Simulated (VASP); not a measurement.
Level of theory: PBE GGA, VASP's PBE PAW potentials (set 64) (plane waves; VASP).

Input for VASP

**INCAR**
```
SYMPREC = 1E-4
ISMEAR = 1   # Methfessel-Paxton
LASPH = T   # aspherical one-centre terms
LMAXMIX = 4
GGA = PE
EDIFF = 1E-5   # SCF stop (eV)
IBRION = 2   # conjugate gradients
ISIF = 2   # forces and stress, cell fixed
SYSTEM = Rh, (111) planes slid
LCHARG = F
SIGMA = 0.1   # width (eV)
LREAL = Auto
NELMIN = 4
ENCUT = 400   # plane-wave cut-off (eV)
NELM = 100   # most electronic steps
LWAVE = T
NSW = 0   # most ionic steps
EDIFFG = -0.03
PREC = Normal
ALGO = Normal   # blocked Davidson
```

**KPOINTS**
```
Automatic mesh
0
Gamma
14 14 2
0 0 0
```

POSCAR:
```
Rh, (111) planes slid
39.4907580
  0.0680413883   0.0000000000   0.0000000000
 -0.0340206942   0.0589255592   0.0000000000
 -0.0170103344  -0.0098209308   0.5000000000
Rh
9
Cart
 -0.0000000340   0.0000000196   0.0000500000
  0.0340206786   0.0196418821   0.0556055000
  0.0000000368   0.0392836856   0.1111610000
  0.0680413755  -0.0000000112   0.1667165000
  0.0340206998   0.0196418512   0.2222720000
  0.0000000070   0.0392837038   0.2778280000
  0.0680414138   0.0000000070   0.3333835000
  0.0340206700   0.0196418694   0.3889390000
  0.0000000283   0.0392836729   0.4444945000
```

POTCAR, in this order: Rh_pv (PBE.64 set). Program: vasp_std.

Output of the run:

### OUTCAR
```
 ion  position               nearest neighbor table
   1  0.000  0.000  0.000-   9 2.33   2 2.69   2 2.69   2 2.69   9 3.00   9 3.00
   2  0.704  0.352  0.111-   3 2.69   1 2.69   1 2.69   1 2.69   3 2.69   3 2.69
   3  0.407  0.704  0.222-   2 2.69   4 2.69   4 2.69   2 2.69   2 2.69   4 2.69
   4  0.111  0.056  0.333-   3 2.69   5 2.69   3 2.69   5 2.69   5 2.69   3 2.69
   5  0.815  0.407  0.445-   4 2.69   4 2.69   4 2.69   6 2.69   6 2.69   6 2.69
   6  0.519  0.759  0.556-   7 2.69   7 2.69   7 2.69   5 2.69   5 2.69   5 2.69
   7  0.222  0.111  0.667-   8 2.69   6 2.69   8 2.69   6 2.69   6 2.69   8 2.69
   8  0.926  0.463  0.778-   9 2.69   7 2.69   7 2.69   9 2.69   9 2.69   7 2.69
   9  0.630  0.815  0.889-   1 2.33   8 2.69   8 2.69   8 2.69   1 3.00   1 3.00
  LATTYP: Found a base centered monoclinic cell.
 ALAT       =     4.6540306842
 B/A-ratio  =     0.5773502126
 C/A-ratio  =     4.2459128629
 COS(beta)  =    -0.0392534178
 Subroutine PRICEL returns:
 Original cell was already a primitive cell.
 Subroutine GETGRP returns: Found  4 space group operations
The static configuration has the point symmetry C_1h.
 The point group associated with its full space group is C_2h.
The dynamic configuration has the point symmetry C_1h.
 Subroutine INISYM returns: Found  4 space group operations
 Subroutine IBZKPT returns following result:
 Found    114 irreducible k-points:

 Following reciprocal coordinates:
            Coordinates               Weight
  0.000000  0.000000  0.000000      1.000000
  0.071429  0.000000  0.000000      2.000000
  0.142857 -0.000000 -0.000000      2.000000
  0.214286  0.000000  0.000000      2.000000
  0.285714  0.000000  0.000000      2.000000
  0.357143  0.000000  0.000000      2.000000
  0.428571  0.000000  0.000000      2.000000
  0.500000 -0.000000  0.000000      1.000000
  0.000000  0.071429  0.000000      4.000000
  0.071429  0.071429  0.000000      4.000000
  0.142857  0.071429  0.000000      4.000000
  0.214286  0.071429  0.000000      4.000000
  0.285714  0.071429  0.000000      4.000000
  0.357143  0.071429  0.000000      4.000000
  0.428571  0.071429 -0.000000      4.000000
  0.000000  0.142857 -0.000000      4.000000
  0.071429  0.142857  0.000000      4.000000
  0.142857  0.142857  0.000000      4.000000
  0.214286  0.142857  0.000000      4.000000
  0.285714  0.142857  0.000000      4.000000
  0.357143  0.142857  0.000000      4.000000
  0.428571  0.142857  0.000000      2.000000
 -0.071429  0.142857 -0.000000      2.000000
  0.000000  0.214286 -0.000000      4.000000
  0.071429  0.214286 -0.000000      4.000000
  0.142857  0.214286  0.000000      4.000000
  0.214286  0.214286  0.000000      4.000000
  0.285714  0.214286  0.000000      4.000000
  0.357143  0.214286  0.000000      4.000000
 -0.142857  0.214286  0.000000      4.000000
  0.000000  0.285714  0.000000      4.000000
  0.071429  0.285714  0.000000      4.000000
  0.142857  0.285714 -0.000000      4.000000
  0.214286  0.285714 -0.000000      4.000000
  0.285714  0.285714  0.000000      4.000000
  0.357143  0.285714 -0.000000      2.000000
 -0.214286  0.285714 -0.000000      4.000000
 -0.142857  0.285714 -0.000000      2.000000
  0.000000  0.357143 -0.000000      4.000000
  0.071429  0.357143  0.000000      4.000000
   k-points           NKPTS =    114   k-points in BZ     NKDIM =    114   number of bands    NBANDS=     81
   number of dos      NEDOS =    301   number of ions     NIONS =      9
   total plane-waves  NPLWV =  19208
   dimension x,y,z NGX =    14 NGY =   14 NGZ =   98
   dimension x,y,z NGXF=    28 NGYF=   28 NGZF=  196
   ions per type =               9
   PREC   = normal    normal or accurate (medium, high low for compatibility)
   ISTART =      0    job   : 0-new  1-cont  2-samecut
...
```

### OSZICAR
```
       N       E                     dE             d eps       ncg     rms          rms(c)
DAV:   1     0.168697089044E+04    0.16870E+04   -0.70603E+04 19300   0.162E+03
DAV:   2     0.584186336522E+01   -0.16811E+04   -0.16322E+04 19260   0.559E+02
DAV:   3    -0.674066482622E+02   -0.73249E+02   -0.68061E+02 19887   0.120E+02
DAV:   4    -0.689931344823E+02   -0.15865E+01   -0.15692E+01 19288   0.162E+01
DAV:   5    -0.690246986429E+02   -0.31564E-01   -0.27149E-01 19695   0.201E+00    0.311E+01
DAV:   6    -0.653246158327E+02    0.37001E+01   -0.15643E+01 19326   0.209E+01    0.135E+01
DAV:   7    -0.128173693163E+03   -0.62849E+02   -0.11451E+02 25344   0.991E+01    0.651E+01
DAV:   8    -0.790047855899E+02    0.49169E+02   -0.65903E+01 22446   0.292E+01    0.319E+01
DAV:   9    -0.707385082022E+02    0.82663E+01   -0.15090E+01 19370   0.211E+01    0.227E+01
DAV:  10    -0.650832374118E+02    0.56553E+01   -0.11920E+01 20059   0.207E+01    0.743E+00
DAV:  11    -0.653444800323E+02   -0.26124E+00   -0.59071E+00 19700   0.122E+01    0.934E+00
DAV:  12    -0.647301109885E+02    0.61437E+00   -0.15195E+00 20206   0.640E+00    0.269E+00
DAV:  13    -0.646876428744E+02    0.42468E-01   -0.30094E-01 19910   0.375E+00    0.157E+00
DAV:  14    -0.646800973319E+02    0.75455E-02   -0.40066E-02 19355   0.159E+00    0.107E+00
DAV:  15    -0.646993782311E+02   -0.19281E-01   -0.65375E-02 19833   0.165E+00    0.169E+00
DAV:  16    -0.646800640370E+02    0.19314E-01   -0.30785E-02 19953   0.107E+00    0.740E-01
DAV:  17    -0.646781517060E+02    0.19123E-02   -0.29525E-03 19867   0.369E-01    0.552E-01
DAV:  18    -0.646768067075E+02    0.13450E-02   -0.11358E-03 20080   0.223E-01    0.387E-01
DAV:  19    -0.646757442989E+02    0.10624E-02   -0.17260E-03 19518   0.240E-01    0.158E-01
DAV:  20    -0.646756245820E+02    0.11972E-03   -0.19324E-04 17762   0.709E-02    0.943E-02
DAV:  21    -0.646755777988E+02    0.46783E-04   -0.48127E-05 10515   0.360E-02    0.560E-02
DAV:  22    -0.646755543102E+02    0.23489E-04   -0.66683E-05 11064   0.451E-02    0.127E-02
DAV:  23    -0.646755538031E+02    0.50707E-06   -0.69610E-06  9545   0.137E-02
   1 F= -.64675554E+02 E0= -.64675466E+02  d E =-.263568E-03
```

### OUTCAR
```
------------------------ aborting loop because EDIFF is reached ----------------------------------------
  FORCE on cell =-STRESS in cart. coord.  units (eV):
  Direction    XX          YY          ZZ          XY          YZ          ZX
  --------------------------------------------------------------------------------------
  Total        4.7802146      4.0376005      8.4350168      0.6431211      1.4687968      2.5440335
  in kB       62.0332718     52.3963014    109.4619647      8.3458403     19.0607075     33.0141490
  external PRESSURE =      74.6305126 kB  Pullay stress =       0.0000000 kB
  volume of cell :      123.46
      direct lattice vectors                 reciprocal lattice vectors
     2.687006000  0.000000000  0.000000000     0.372161432  0.214867545  0.016881579
    -1.343503000  2.327015000  0.000000000     0.000000000  0.429735090  0.008440797
    -0.671751000 -0.387836000 19.745379000     0.000000000  0.000000000  0.050644761
 POSITION                                       TOTAL-FORCE (eV/Angst)
 -----------------------------------------------------------------------------------
     -0.00000      0.00000      0.00197         0.768155      0.443494      2.227257
      1.34350      0.77567      2.19590         0.076348      0.044080     -0.021211
      0.00000      1.55134      4.38983         0.039578      0.022850      0.007185
     -0.00000     -0.00000      6.58376         0.007447      0.004300     -0.023228
      1.34350      0.77567      8.77769         0.000000      0.000000      0.000000
      0.00000      1.55134     10.97164        -0.007447     -0.004300      0.023228
      0.00000      0.00000     13.16557        -0.039578     -0.022850     -0.007185
      1.34350      0.77567     15.35950        -0.076348     -0.044080      0.021211
      0.00000      1.55134     17.55342        -0.768155     -0.443494     -2.227257
 -----------------------------------------------------------------------------------
    total drift:                               -0.000120     -0.001564      0.006630
  FREE ENERGIE OF THE ION-ELECTRON SYSTEM (eV)
  ---------------------------------------------------
  free  energy   TOTEN  =       -64.6755538031 eV

  energy  without entropy=      -64.6752902349  energy(sigma->0) =      -64.67546595
```
(Selected blocks of OUTCAR.)

### OUTCAR
```
 val. band max:       11.9423430887   @ k =   0.0000   0.4286   0.5000

 cond. band min:      11.9450584578   @ k =   0.0000   0.1429  -0.0000


 Fermi energy:        11.9437457348

 k-point     1 :       0.0000    0.0000    0.0000
  band No.  band energies     occupation
      1     -35.3272      2.00000
      2     -35.1463      2.00000
      3     -35.0432      2.00000
      4     -34.9868      2.00000
      5     -34.7862      2.00000
      6     -34.7209      2.00000
      7     -34.5439      2.00000
      8     -34.5270      2.00000
      9     -34.5219      2.00000
     10     -34.5215      2.00000
     11     -34.5139      2.00000
     12     -34.5056      2.00000
     13     -34.5012      2.00000
     14     -34.4863      2.00000
     15     -34.4827      2.00000
     16     -34.4817      2.00000
     17     -34.4698      2.00000
     18     -34.4607      2.00000
     19     -34.4472      2.00000
     20     -34.4417      2.00000
     21     -34.4387      2.00000
     22     -34.4280      2.00000
     23     -34.4257      2.00000
     24     -34.4209      2.00000
     25     -34.3982      2.00000
     26     -34.3840      2.00000
     27     -34.3744      2.00000
     28       3.9775      2.00000
     29       4.4551      2.00000
     30       4.4671      2.00000
     31       5.5087      2.00000
     32       5.5539      2.00000
     33       5.8276      2.00000
     34       5.9030      2.00000
     35       5.9247      2.00000
     36       6.1194      2.00000
     37       7.7695      2.00000
     38       8.5741      2.00000
     39       8.6061      2.00000
     40       8.6602      2.00000
     41       8.8090      2.00000
     42       8.8145      2.00000
     43       8.8175      2.00000
     44       8.8260      2.00000
     45       8.8741      2.00000
     46       8.9015      2.00000
     47       8.9189      2.00000
     48       8.9785      2.00000
     49       9.0096      2.00000
     50       9.0196      2.00000
     51       9.0351      2.00000
...
```

The cell is a supercell, built from Rh (fcc).
